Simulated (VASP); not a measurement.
A convergence study with VASP on Ir (fcc): one setting is varied, all else stays as given below, so the limit is that of these other settings. The cell's lengths are 1 % over those of the tabulated start, which brings it close to PBE's own equilibrium.

```xyz
1
Lattice="0.0000 1.9392 1.9392 1.9392 0.0000 1.9392 1.9392 1.9392 0.0000" Properties=species:S:1:pos:R:3 pbc="T T T"
Ir     0.0000     0.0000     0.0000
```

All values below come from PBE GGA, VASP's PBE PAW potentials (set 64) (plane waves; VASP). The tightest run used: 1000 eV cut-off, 18×18×18 Γ-centred mesh, first-order Methfessel-Paxton smearing of 0.10 eV, potentials Ir.

The reference is ENCUT = 1000, which took about 30 core-seconds. Times come from single runs on busy shared machines, so they are rough: good to a factor of about 2.

Question: Of the settings ENCUT = 150; ENCUT = 200; ENCUT = 250; ENCUT = 300; ENCUT = 350; ENCUT = 400; ENCUT = 450; ENCUT = 500; ENCUT = 550; ENCUT = 600; ENCUT = 650; ENCUT = 700; ENCUT = 750; ENCUT = 800; ENCUT = 850; ENCUT = 1000, which is the lowest that keeps the difference from the reference in E (eV/atom) within 0.005 from there on, and what does it cost?

Answer: ENCUT = 300; its cost over the reference is about 1/5.
| setting | difference in E (eV/atom) | cost over the reference |
|---|---|---|
| ENCUT = 150 | 0.4334 | about 1/8 |
| ENCUT = 200 | 0.0165 | about 1/6 |
| ENCUT = 250 | 0.0063 | about 1/6 |
| ENCUT = 300 | 0.0001 | about 1/5 |
| ENCUT = 350 | 0.0008 | about 1/4 |
| ENCUT = 400 | 0.0004 | about 1/4 |
| ENCUT = 450 | 0.0004 | about 1/3 |
| ENCUT = 500 | 0.0002 | about 1/3 |
| ENCUT = 550 | 0.0000 | within a factor of 2 |
| ENCUT = 600 | 0.0001 | within a factor of 2 |
| ENCUT = 650 | 0.0001 | within a factor of 2 |
| ENCUT = 700 | 0.0001 | within a factor of 2 |
| ENCUT = 750 | 0.0001 | within a factor of 2 |
| ENCUT = 800 | 0.0001 | within a factor of 2 |
| ENCUT = 850 | 0.0001 | within a factor of 2 |
| ENCUT = 1000 | 0.0000 | reference |

Left out are rungs that failed or repeat a setting and relaxations that didn't move; long series are thinned to 24 rows.

The compound is Ir in the fcc structure. The cell was not relaxed at this level.
